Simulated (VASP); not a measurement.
VASP input:

**POSCAR**
```
Er
1
    1.7800000000    -3.0830500000     0.0000000000
    1.7800000000     3.0830500000     0.0000000000
    0.0000000000     0.0000000000     5.5900000000
Er
2
Direct
  0.3333330000   0.6666670000   0.2500000000
  0.6666670000   0.3333330000   0.7500000000
```

**INCAR**
```
SYSTEM = Er
PREC = Accurate
ENCUT = 400
EDIFF = 1E-6
NELM = 100
ALGO = Normal
LREAL = .FALSE.
LASPH = .TRUE.
ISMEAR = 1
SIGMA = 0.1
GGA = PE
LMAXMIX = 6
LWAVE = .FALSE.
LCHARG = .FALSE.
ISIF = 2
ICHARG = 11
```

File KPOINTS:
```
Automatic mesh
0
Gamma
9 9 5
0 0 0
```

POTCAR, in this order: Er_3 (PBE.64 set). Program: vasp_std.

The resulting files:

### standard output
```
 POSCAR found type information on POSCAR Er
 POSCAR found :  1 types and       2 ions
 Reading from existing POTCAR
 Reading from existing POTCAR
 LDA part: xc-table for (Slater+PW92), standard interpolation
 WARNING: stress and forces are not correct
 POSCAR, INCAR and KPOINTS ok, starting setup
 WAVECAR not read
 WARNING: CHGCAR is incomplete

 -----------------------------------------------------------------------------
|                                                                             |
|     EEEEEEE  RRRRRR   RRRRRR   OOOOOOO  RRRRRR      ###     ###     ###     |
|     E        R     R  R     R  O     O  R     R     ###     ###     ###     |
|     E        R     R  R     R  O     O  R     R     ###     ###     ###     |
|     EEEEE    RRRRRR   RRRRRR   O     O  RRRRRR       #       #       #      |
|     E        R   R    R   R    O     O  R   R                               |
|     E        R    R   R    R   O     O  R    R      ###     ###     ###     |
|     EEEEEEE  R     R  R     R  OOOOOOO  R     R     ###     ###     ###     |
|                                                                             |
|     ICHARG>10                                                               |
|                                                                             |
|       ---->  I REFUSE TO CONTINUE WITH THIS SICK JOB ... BYE!!! <----       |
|                                                                             |
 -----------------------------------------------------------------------------
```

### Question
From input and log, find the fault in this run and mend it.

### Answer
The cause: ICHARG = 11 asks for a fixed density, but there is no CHGCAR. VASP stops with an error: ERROR: charge density could not be read from file CHGCAR for ICHARG>10 ----> I REFUSE TO CONTINUE WITH THIS SICK JOB ... BYE!!! <---- To mend it, run self-consistently first and keep its CHGCAR, or remove ICHARG. The plain static run on this cell (PBE GGA, plane waves, VASP's PBE PAW potentials (set 64)) converges, and its OSZICAR ends with
```
   1 F= -.89905563E+01 E0= -.89908789E+01  d E =0.967783E-03
```

The crystal is Er metal in the hcp structure. The cell was not relaxed at this level. The 4f electrons are frozen in the core of the lanthanide potential, so the 4f levels and their magnetism are missing.
